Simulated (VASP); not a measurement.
OSZICAR of a VASP run on YN (rock salt):

File OSZICAR:
```
       N       E                     dE             d eps       ncg     rms          rms(c)
DAV:   1     0.616100116364E+02    0.61610E+02   -0.97629E+03  2024   0.155E+03
DAV:   2    -0.187891101299E+02   -0.80399E+02   -0.74144E+02  2580   0.289E+02
DAV:   3    -0.223499025235E+02   -0.35608E+01   -0.35300E+01  2692   0.545E+01
DAV:   4    -0.224568677945E+02   -0.10697E+00   -0.10687E+00  2556   0.861E+00
DAV:   5    -0.224594388154E+02   -0.25710E-02   -0.25708E-02  2664   0.114E+00    0.376E+01
DAV:   6    -0.192501374367E+02    0.32093E+01   -0.15522E+01  2448   0.314E+01    0.364E+01
DAV:   7    -0.191124732718E+02    0.13766E+00   -0.12363E+00  2548   0.855E+00    0.261E+01
DAV:   8    -0.190984558838E+02    0.14017E-01   -0.23341E-01  2532   0.469E+00    0.801E+00
DAV:   9    -0.190893546619E+02    0.91012E-02   -0.39053E-02  2612   0.166E+00    0.757E-01
DAV:  10    -0.190893678678E+02   -0.13206E-04   -0.59161E-04  2424   0.259E-01    0.660E-01
DAV:  11    -0.190894281236E+02   -0.60256E-04   -0.10320E-03  2312   0.353E-01    0.103E-01
DAV:  12    -0.190894199536E+02    0.81700E-05   -0.80486E-05  2380   0.950E-02    0.116E-01
DAV:  13    -0.190894198794E+02    0.74182E-07   -0.29311E-06  2468   0.198E-02
   1 F= -.15701162E+02 E0= -.15701160E+02  d E =-.157012E+02
       N       E                     dE             d eps       ncg     rms          rms(c)
DAV:   1    -0.199503861963E+02   -0.86097E+00   -0.31618E+01  2672   0.509E+01    0.167E+01
DAV:   2    -0.187806017865E+02    0.11698E+01   -0.20046E+00  2432   0.142E+01    0.678E+00
DAV:   3    -0.185235584409E+02    0.25704E+00   -0.12834E+00  3060   0.849E+00    0.609E+00
DAV:   4    -0.185363246163E+02   -0.12766E-01   -0.76061E-02  2964   0.225E+00    0.407E+00
DAV:   5    -0.185749898630E+02   -0.38665E-01   -0.51463E-02  3288   0.131E+00    0.427E-01
DAV:   6    -0.185758465918E+02   -0.85673E-03   -0.39653E-03  2788   0.527E-01    0.355E-01
DAV:   7    -0.185770424831E+02   -0.11959E-02   -0.17820E-03  3392   0.307E-01    0.142E-02
DAV:   8    -0.185770394813E+02    0.30018E-05   -0.32231E-05  2452   0.514E-02    0.201E-02
DAV:   9    -0.185770423375E+02   -0.28562E-05   -0.33063E-06  2412   0.199E-02    0.492E-03
DAV:  10    -0.185770421657E+02    0.17176E-06   -0.32917E-07  1300   0.686E-03
   2 F= -.15592188E+02 E0= -.15592190E+02  d E =0.108974E+00
       N       E                     dE             d eps       ncg     rms          rms(c)
DAV:   1    -0.195802240059E+02   -0.10032E+01   -0.13400E+01  2756   0.326E+01    0.105E+01
DAV:   2    -0.190599498722E+02    0.52027E+00   -0.12549E+00  2684   0.105E+01    0.492E+00
DAV:   3    -0.189536427174E+02    0.10631E+00   -0.82951E-01  3136   0.605E+00    0.460E+00
DAV:   4    -0.189621987954E+02   -0.85561E-02   -0.29124E-02  2692   0.148E+00    0.315E+00
DAV:   5    -0.189853678960E+02   -0.23169E-01   -0.26849E-02  3160   0.131E+00    0.382E-01
DAV:   6    -0.189857365663E+02   -0.36867E-03   -0.40241E-03  3032   0.488E-01    0.235E-01
DAV:   7    -0.189860187718E+02   -0.28221E-03   -0.42162E-04  2540   0.234E-01    0.151E-02
DAV:   8    -0.189860204592E+02   -0.16874E-05   -0.24088E-05  2884   0.346E-02    0.667E-03
DAV:   9    -0.189860196481E+02    0.81112E-06   -0.19075E-06  2268   0.149E-02
   3 F= -.15739101E+02 E0= -.15739094E+02  d E =-.379385E-01
       N       E                     dE             d eps       ncg     rms          rms(c)
DAV:   1    -0.189828911080E+02    0.31294E-02   -0.19575E-03  2752   0.392E-01    0.121E-01
DAV:   2    -0.189828154130E+02    0.75695E-04   -0.15306E-04  2548   0.122E-01    0.514E-02
DAV:   3    -0.189828001700E+02    0.15243E-04   -0.10296E-04  3136   0.691E-02    0.520E-02
DAV:   4    -0.189828014337E+02   -0.12637E-05   -0.54580E-06  2592   0.194E-02    0.346E-02
DAV:   5    -0.189828056392E+02   -0.42056E-05   -0.40565E-06  2972   0.135E-02    0.409E-03
DAV:   6    -0.189828056557E+02   -0.16513E-07   -0.35801E-07  1112   0.555E-03
   4 F= -.15739130E+02 E0= -.15739124E+02  d E =-.379676E-01
```

**Question.** Which electronic solver shows in the log?

**Answer.** It is blocked Davidson (ALGO = Normal, or the opening steps of other solvers). The INCAR had ALGO = Normal.

**Question.** Can the final energy be trusted as converged?

**Answer.** The calculation finished and met its thresholds. It stopped with EDIFF = 1E-6, NELM = 100, NSW = 40 and EDIFFG = -0.02 after 4 ionic steps (PBEsol GGA, plane waves, VASP's PBE PAW potentials (set 64)). Energy and stress use the plane-wave basis of the starting cell.

The compound is YN in the rock salt structure. This run relaxes it under an external pressure of 20 GPa. Symmetry was kept, so distortions that lower it aren't found.
